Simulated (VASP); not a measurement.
# Ti18Pt in VASP: notebook

Ti18Pt is run at these levels: PBEsol; tasks: single point.

Program: VASP 6.6.1. These are calculated values, not measurements. Logs are shortened: lines on timing, memory, paths and dates and some standing lists are left out, and cuts for length are marked.

### Step 1. The cell of the first run

The cell holds a slab with vacuum, 19 atoms: a = 5.900 Å, b = 8.850 Å, c = 17.685 Å, α = 90.00°, β = 90.00°, γ = 60.00°.

### Step 2. Single point, PBEsol

File INCAR:

```
SYSTEM = Ti18Pt
  PREC = Accurate
  ENCUT = 400
  EDIFF = 1E-6
  ISMEAR = 0
  SIGMA = 0.1
  LREAL = .False.
  LASPH = .True.
  NELM = 120
  ALGO = Normal
  ISIF = 2
  LWAVE = .False.
  LCHARG = .False.
  GGA = PS
  NBANDS = 128
  GGA_COMPAT = .False.
  NELMDL = -8
```

File KPOINTS:

```
Automatic mesh
0
Gamma
  1 1 1
  0 0 0
```

File POSCAR:

```
Ti18Pt
1.0
    5.9000000000      0.0000000000      0.0000000000
    4.4250000000      7.6643250000      0.0000000000
    0.0000000000      0.0000000000     17.6846000000
Ti Pt
18 1
Direct
    0.0000000000      0.0000000000      0.0565463737
    0.5000000000      0.0000000000      0.0565463737
    0.0000000000      0.3333333333      0.0565463737
    0.5000000000      0.3333333333      0.0565463737
    0.0000000000      0.6666666667      0.0565463737
    0.5000000000      0.6666666667      0.0565463737
   -0.1694439019      0.2243001178      0.1733443222
    0.3378994569      0.2167907807      0.1777583321
   -0.1662728329      0.5564589184      0.1770317678
    0.3264528422      0.5612452499      0.1806010880
   -0.1719789865      0.8869724340      0.1768547776
    0.3389161937      0.8873408943      0.1771449736
    0.0044113029     -0.0050733757      0.2996966853
    0.4969703293     -0.0005464278      0.3054800787
    0.0000099876      0.3358813725      0.3018852561
    0.4991130108      0.3327593754      0.3033314862
   -0.0079097914      0.6687106823      0.3037909820
    0.5025842262      0.6695765120      0.3040818000
    0.8461625504      0.2131308367      0.4003981996
```

Potentials or basis: VASP PAW PBE potentials, release 64 (Ti_sv, Pt).

Run with:

```bash
> cat potpaw_PBE.64/Ti_sv/POTCAR potpaw_PBE.64/Pt/POTCAR > POTCAR
> mpirun -np 1 vasp_gam > vasp.out
```

OUTCAR:

```text
SYSTEM = Ti18Pt
   PREC = Accurate
   ENCUT = 400
   EDIFF = 1E-6
   ISMEAR = 0
   LREAL = .False.
   LASPH = .True.
   NELM = 120
   ISIF = 2
   GGA = PS
   NELMDL = -8

 ion  position               nearest neighbor table
   1  0.000  0.000  0.057-   7 2.69  12 2.75  11 2.75
   2  0.500  0.000  0.057-  11 2.71   8 2.71  12 2.72
   3  0.000  0.333  0.057-   7 2.68   9 2.73   8 2.75
   4  0.500  0.333  0.057-   7 2.67   8 2.75  10 2.80
   5  0.000  0.667  0.057-  11 2.72   9 2.72  10 2.76
   6  0.500  0.667  0.057-  12 2.72   9 2.73  10 2.77
   7  0.831  0.224  0.173-   4 2.67   3 2.68   1 2.69  13 2.84  15 2.85  16 2.86
   8  0.338  0.217  0.178-   2 2.71   4 2.75   3 2.75  15 2.79  16 2.80  14 2.81  11 2.91  12 2.91

   9  0.834  0.556  0.177-   5 2.72   6 2.73   3 2.73  15 2.78  17 2.80  18 2.81  11 2.91
  10  0.326  0.561  0.181-   5 2.76  17 2.77   6 2.77  18 2.79  16 2.79   4 2.80  11 2.91
  11  0.828  0.887  0.177-   2 2.71   5 2.72   1 2.75  13 2.78  17 2.80  14 2.83  12 2.88   8 2.91
                             9 2.91  10 2.91
  12  0.339  0.887  0.177-   2 2.72   6 2.72   1 2.75  13 2.76  18 2.80  14 2.82  11 2.88   8 2.91

  13  0.004  0.995  0.300-  19 2.44  12 2.76  11 2.78   7 2.84  18 2.91
  14  0.497  0.999  0.305-   8 2.81  12 2.82  11 2.83  18 2.90
  15  0.000  0.336  0.302-  19 2.45   9 2.78   8 2.79   7 2.85
  16  0.499  0.333  0.303-  19 2.47  10 2.79   8 2.80   7 2.86
  17  0.992  0.669  0.304-  10 2.77   9 2.80  11 2.80  18 2.88
  18  0.503  0.670  0.304-  10 2.79  12 2.80   9 2.81  17 2.88  14 2.90  13 2.91
  19  0.846  0.213  0.400-  13 2.44  15 2.45  16 2.47

  LATTYP: Found a simple monoclinic cell.
 ALAT       =     5.9000000000
 B/A-ratio  =     2.9973898305
 C/A-ratio  =     1.3228756849
 COS(beta)  =    -0.1889822323

  Lattice vectors:

 A1 = (   5.9000000000,   0.0000000000,   0.0000000000)
 A2 = (   0.0000000000,   0.0000000000, -17.6846000000)
 A3 = (  -1.4750000000,   7.6643250000,   0.0000000000)

Analysis of symmetry for initial positions (statically):
=====================================================================
 Subroutine PRICEL returns:
 Original cell was already a primitive cell.

 Routine SETGRP: Setting up the symmetry group for a
 simple monoclinic supercell.

 Subroutine GETGRP returns: Found  1 space group operations
 (whereof  1 operations were pure point group operations)
 out of a pool of  4 trial point group operations.

The static configuration has the point symmetry C_1 .

Analysis of symmetry for dynamics (positions and initial velocities):
=====================================================================
[... 121 lines left out ...]
   LREAL  =      F    real-space projection
[... 7 lines left out ...]
   TEBEG  =    0.0;   TEEND  =   0.0 temperature during run
   PSTRESS=    0.0 pullay stress
   NELECT =     226.0000    total number of electrons
   NUPDOWN=      -1.0000    fix difference up-down
   EMIN   =  10.00;   EMAX   =-10.00  energy-range for DOS
   EFERMI =   0.00;   METHOD = LEGACY
   ISMEAR =     0;   SIGMA  =   0.10  broadening in eV -4-tet -1-fermi 0-gaus
   EFERMI_NEDOS =   21; number of points for ismear=-14 and -15
   IALGO  =     38    algorithm
   IMIX   =      4    mixing-type and parameters
     AMIX     =   0.40;   BMIX     =  1.00
     AMIX_MAG =   1.60;   BMIX_MAG =  1.00
  volume/ion in A,a.u.               =      42.09       284.03
  Fermi-wavevector in a.u.,A,eV,Ry     =   1.074329  2.030187 15.703607  1.154183
  Thomas-Fermi vector in A             =   2.210154
   LORBIT       =      0    0 simple, 1 ext, 2 COOP (PROOUT), +10 PAW based schemes
   GGA     = PS    functional components
   LHFCALC =     F    Hartree Fock is set to
   AEXX    =    0.0000 exact exchange contribution
   IVDW    =     0    specifies the selected vdW correction
   LEPSILON=     F    determine dielectric tensor
   LRPA    =     F    only Hartree local field effects (RPA)
 non-spin polarized calculation
 Gauss-broadening in eV      SIGMA  =   0.10
  energy-cutoff  :      400.00
  volume of cell :      799.69
 maximum number of plane-waves:      7287
 NGX is ok and might be reduce to    40
   NGX = 19   NGY = 29   NGZ = 57

 number of electron     226.0000024 magnetization

 Free energy of the ion-electron system (eV)
  ---------------------------------------------------
  ext. energy  EPLUGINS =         0.00000000
  ---------------------------------------------------
  free energy    TOTEN  =      -148.31146713 eV

  energy without entropy =     -148.08919196  energy(sigma->0) =     -148.20032955

 E-fermi :   0.9353     XC(G=0):  -5.8976

 val. band max:        0.9024985932   @ k =   0.0000   0.0000   0.0000
 cond. band min:       0.9386452583   @ k =   0.0000   0.0000   0.0000
 fundamental gap:      0.0361466651
 Fermi energy:         0.9352747375

 k-point     1 :       0.0000    0.0000    0.0000
  band No.  band energies     occupation
      1     -55.8954      2.00000
      2     -55.8655      2.00000
      3     -55.8347      2.00000
      4     -55.8204      2.00000
      5     -55.8150      2.00000
      6     -55.8074      2.00000
[... 117 lines left out ...]
    124       1.4580      0.00000
    125       1.4653      0.00000
 [bands above 125 left out]

------------------------ aborting loop because EDIFF is reached ----------------------------------------

  FORCE on cell =-STRESS in cart. coord.  units (eV):
  Direction    XX          YY          ZZ          XY          YZ          ZX
  --------------------------------------------------------------------------------------
  -------------------------------------------------------------------------------------
  Total      -57.3076444      0.5403095      8.7100475     -1.3414143      0.2950812     -0.3083016
  in kB     -114.8158842      1.0825102     17.4505830     -2.6875239      0.5911954     -0.6176823
  external PRESSURE =     -32.0942637 kB  Pullay stress =       0.0000000 kB

 VOLUME and BASIS-vectors are now :
 -----------------------------------------------------------------------------
  energy-cutoff  :      400.00
  volume of cell :      799.69
      direct lattice vectors                 reciprocal lattice vectors
     5.900000000  0.000000000  0.000000000     0.169491525 -0.097855976  0.000000000
     4.425000000  7.664325000  0.000000000     0.000000000  0.130474634  0.000000000
     0.000000000  0.000000000 17.684600000     0.000000000  0.000000000  0.056546374

 POSITION                                       TOTAL-FORCE (eV/Angst)
 -----------------------------------------------------------------------------------
      0.00000      0.00000      1.00000         0.284498     -0.345196     -0.437272
      2.95000      0.00000      1.00000         0.199695     -0.124330     -0.456354
      1.47500      2.55477      1.00000         0.330209     -0.134956     -0.577956
      4.42500      2.55477      1.00000         0.127946      0.008591     -0.475112
      2.95000      5.10955      1.00000         0.230160     -0.211318     -0.550551
      5.90000      5.10955      1.00000         0.106065     -0.303101     -0.380839
[... 11 lines left out ...]
      5.92812      5.13185      5.37757         0.349462     -0.053621      0.221380
      5.93546      1.63350      7.08088        -0.022562     -0.059507      0.222605
 -----------------------------------------------------------------------------------
    total drift:                                0.000105      0.000177      0.002934

  FREE ENERGIE OF THE ION-ELECTRON SYSTEM (eV)
  ---------------------------------------------------
  free  energy   TOTEN  =      -148.3114671345 eV

  energy  without entropy=     -148.0891919571  energy(sigma->0) =     -148.20032955
```

OSZICAR:

```text
N       E                     dE             d eps       ncg     rms          rms(c)
DAV:   1     0.312897507844E+04    0.31290E+04   -0.12241E+05   280   0.168E+03
DAV:   2     0.291653462306E+03   -0.28373E+04   -0.28002E+04   256   0.576E+02
DAV:   3    -0.824721312475E+02   -0.37413E+03   -0.36373E+03   408   0.183E+02
[... 37 lines left out ...]
DAV:  41    -0.148311453298E+03   -0.10769E-04   -0.22934E-06   200   0.972E-03    0.256E-03
DAV:  42    -0.148311463059E+03   -0.97608E-05   -0.14418E-06   176   0.623E-03    0.182E-03
DAV:  43    -0.148311465531E+03   -0.24722E-05   -0.59029E-07   168   0.349E-03    0.176E-03
DAV:  44    -0.148311466716E+03   -0.11847E-05   -0.29054E-07   152   0.282E-03    0.151E-03
DAV:  45    -0.148311467134E+03   -0.41876E-06   -0.27296E-07   160   0.267E-03
   1 F= -.14831147E+03 E0= -.14820033E+03  d E =-.222275E+00
```

Wall time 11 min (1 thread of Intel Xeon 8259CL, shared host); peak memory 0.62 GiB.

Results:

```
Free energy   : -148.3115 eV
Largest force : 0.763 eV/Å
```

Forces in eV/Å, atoms in the order of the input:
```
Ti   0.284 -0.345 -0.437
Ti   0.200 -0.124 -0.456
Ti   0.330 -0.135 -0.578
Ti   0.128  0.009 -0.475
Ti   0.230 -0.211 -0.551
Ti   0.106 -0.303 -0.381
Ti  -0.503  0.307  0.413
Ti  -0.437  0.619 -0.086
Ti  -0.302  0.299  0.443
Ti  -0.524  0.114  0.006
Ti  -0.346  0.346  0.244
Ti  -0.272  0.312  0.072
Ti   0.203 -0.130  0.567
Ti   0.080 -0.036  0.085
Ti   0.033 -0.444  0.267
Ti   0.523 -0.142  0.046
Ti  -0.061 -0.023  0.378
Ti   0.349 -0.054  0.221
Pt  -0.023 -0.060  0.223
```

Caveat: the k points lie up to 1.08 Å⁻¹ apart; the PAW data sets were made with another functional, which shifts forces and pressure a little; spin-orbit coupling is left out, which moves the levels of the heavy elements.

### Step 3. Single point, PBEsol

File INCAR:

```
SYSTEM = Ti18Pt
PREC     = Accurate       ! precision mode
ENCUT    = 400            ! plane-wave cutoff, eV
EDIFF    = 1E-6           ! SCF threshold, eV
ISMEAR   = 0              ! smearing method
SIGMA    = 0.1            ! smearing width, eV
LREAL    = .FALSE.        ! projectors in reciprocal space
LASPH    = .TRUE.         ! aspherical terms in the spheres
NELM     = 120            ! most SCF steps
ALGO     = Normal         ! electronic algorithm
ISIF     = 2              ! what is computed and relaxed
LWAVE    = .FALSE.        ! write WAVECAR
LCHARG   = .FALSE.        ! write CHGCAR
GGA      = PS             ! functional
NBANDS   = 128            ! bands
GGA_COMPAT= .FALSE.      
NELMDL   = -8
```

File KPOINTS:

```
Automatic mesh
0
G
  1 1 1
  0 0 0
```

File POSCAR:

```
Ti18Pt
1.0
    5.9000000000      0.0000000000      0.0000000000
    4.4250000000      7.6643250000      0.0000000000
    0.0000000000      0.0000000000     17.6846000000
Ti Pt
18 1
Direct
    0.0000000000      0.0000000000      0.0565463737
    0.5000000000      0.0000000000      0.0565463737
    0.0000000000      0.3333333333      0.0565463737
    0.5000000000      0.3333333333      0.0565463737
    0.0000000000      0.6666666667      0.0565463737
    0.5000000000      0.6666666667      0.0565463737
   -0.2256205292      0.2509155079      0.1791849971
    0.2826124397      0.2513920013      0.1804616446
   -0.2275890827      0.5830283815      0.1813736811
    0.2700642621      0.5861755601      0.1851401219
   -0.2383668204      0.9142231051      0.1811586352
    0.2775631978      0.9170567532      0.1782606901
   -0.0070622813      0.0007277875      0.3034616559
    0.4771720391      0.0138173942      0.3114752949
   -0.0051359066      0.3463737511      0.3049713310
    0.5308487096      0.3404164098      0.3105393393
   -0.0283723147      0.6873547246      0.3086134264
    0.4940341154      0.6874442302      0.3076195108
    0.9935130261      0.1713220668      0.4073242821
```

Potentials or basis: VASP PAW PBE potentials, release 64 (Ti_sv, Pt).

Run with:

```bash
> cat potpaw_PBE.64/Ti_sv/POTCAR potpaw_PBE.64/Pt/POTCAR > POTCAR
> mpirun -np 1 vasp_gam > vasp.out
```

Run time: 11 min. Hardware: 1 thread of Intel Xeon 8259CL, shared host; peak memory 0.6 GiB.

It converged, with:

```
Free energy   : -148.9948 eV
Largest force : 0.283 eV/Å
```

Forces on the atoms (eV/Å):
```
Ti  -0.117 -0.078  0.035
Ti  -0.030  0.114 -0.202
Ti   0.053 -0.032  0.050
Ti  -0.041  0.139 -0.118
Ti   0.179 -0.112  0.188
Ti  -0.060  0.009  0.015
Ti   0.010 -0.014  0.002
Ti  -0.004 -0.011  0.005
Ti   0.013 -0.011 -0.005
Ti  -0.001 -0.007 -0.009
Ti   0.014 -0.014  0.017
Ti   0.006 -0.012  0.014
Ti  -0.005 -0.016 -0.017
Ti  -0.013  0.006  0.004
Ti   0.012  0.029 -0.023
Ti  -0.002  0.004  0.006
Ti  -0.001  0.007 -0.006
Ti  -0.013  0.003  0.007
Pt   0.001 -0.003  0.036
```

Levels at points of the mesh, in eV from the Fermi level:
| k point | band 109 | band 110 | band 111 | band 112 | band 113 | band 114 | band 115 | band 116 | band 117 | band 118 |
| --- | --- | --- | --- | --- | --- | --- | --- | --- | --- | --- |
| (0.00, 0.00, 0.00) | -0.28 | -0.22 | -0.11 | -0.09 | -0.04 | 0.03 | 0.07 | 0.21 | 0.32 | 0.34 |

Caveat: the k points lie up to 1.08 Å⁻¹ apart; the PAW data sets were made with another functional, which shifts forces and pressure a little; spin-orbit coupling is left out, which moves the levels of the heavy elements.

### Step 4. Single point, PBEsol

File INCAR:

```
PREC = Accurate ; ENCUT = 400
EDIFF = 1E-6 ; ISMEAR = 0
SIGMA = 0.1 ; LREAL = F
LASPH = T ; NELM = 120
ALGO = Normal ; ISIF = 2
LWAVE = F ; LCHARG = F
GGA = PS ; NBANDS = 128
GGA_COMPAT = F ; NELMDL = -8
```

File KPOINTS:

```
regular mesh
0
Gamma
  1 1 1
```

File POSCAR:

```
Ti18Pt
1.0
    5.9000000000      0.0000000000      0.0000000000
    4.4250000000      7.6643250000      0.0000000000
    0.0000000000      0.0000000000     17.6846000000
Ti Pt
18 1
Direct
    0.0000000000      0.0000000000      0.0565463737
    0.5000000000      0.0000000000      0.0565463737
    0.0000000000      0.3333333333      0.0565463737
    0.5000000000      0.3333333333      0.0565463737
    0.0000000000      0.6666666667      0.0565463737
    0.5000000000      0.6666666667      0.0565463737
   -0.2402607477      0.2824516184      0.1826367574
    0.2651069622      0.2811629204      0.1814098707
   -0.2355467189      0.6125542693      0.1808764122
    0.2645024567      0.6093879109      0.1819261957
   -0.2276665695      0.9417416407      0.1804308268
    0.2718527730      0.9419750598      0.1800570553
   -0.0144795223      0.0621758602      0.3086662972
    0.4894017673      0.0581838583      0.3073893670
   -0.0164691538      0.3925308491      0.3089233570
    0.4897979063      0.3864572549      0.3119725072
   -0.0118905977      0.7225454296      0.3075096977
    0.4837875904      0.7171058117      0.3072947084
    1.1654668587      0.1702541320      0.4084095201
```

Run with:

```bash
> cat potpaw_PBE.64/Ti_sv/POTCAR potpaw_PBE.64/Pt/POTCAR > POTCAR
> mpirun -np 1 vasp_gam > vasp.out
```

It took 9.8 min on 1 thread of Intel Xeon 8259CL, shared host; peak memory 0.62 GiB.

It converged, with:

| Item | Value |
| --- | --- |
| Free energy | -149.1782 eV |
| Largest force | 0.144 eV/Å |

Forces in eV/Å, atoms in the order of the input:
```
Ti   0.044  0.089 -0.029
Ti  -0.006  0.060 -0.130
Ti  -0.033 -0.027  0.099
Ti  -0.002 -0.047 -0.124
Ti   0.053 -0.038  0.080
Ti   0.015  0.045 -0.064
Ti   0.022 -0.003  0.016
Ti   0.043  0.021  0.028
Ti   0.030 -0.008  0.036
Ti   0.040  0.021  0.024
Ti   0.005 -0.007 -0.011
Ti  -0.001  0.026 -0.018
Ti  -0.043 -0.032 -0.014
Ti  -0.010 -0.012  0.010
Ti  -0.010 -0.020  0.021
Ti  -0.025 -0.055  0.008
Ti  -0.040 -0.002  0.004
Ti  -0.012 -0.003  0.049
Pt  -0.069 -0.011  0.015
```

Levels at points of the mesh, in eV from the Fermi level:
```tsv
k point	band 110	band 111	band 112	band 113	band 114	band 115	band 116	band 117
(0.00, 0.00, 0.00)	-0.22	-0.13	-0.11	-0.03	0.03	0.10	0.15	0.24
```

Caveat: the k points lie up to 1.08 Å⁻¹ apart; the PAW data sets were made with another functional, which shifts forces and pressure a little; spin-orbit coupling is left out, which moves the levels of the heavy elements.

### Step 5. Overview

```csv
cell,largest force (eV/Å)
"as given, atomic positions A",0.76
"as given, atomic positions B",0.28
"as given, atomic positions C",0.14
```

Alike in all rows: task single point; level PBEsol; potentials or basis VASP PAW PBE potentials, release 64 (Ti_sv, Pt); no spin polarisation; k mesh 1 × 1 × 1; cutoff (eV) 400; smearing gaussian 0.1 eV.

Caveats: all runs use coarse meshes; the PAW data sets were made with another functional, which shifts forces and pressure a little; spin-orbit coupling is left out, which moves the levels of the heavy elements.

Absolute energies hang on the potentials; compare differences alone.
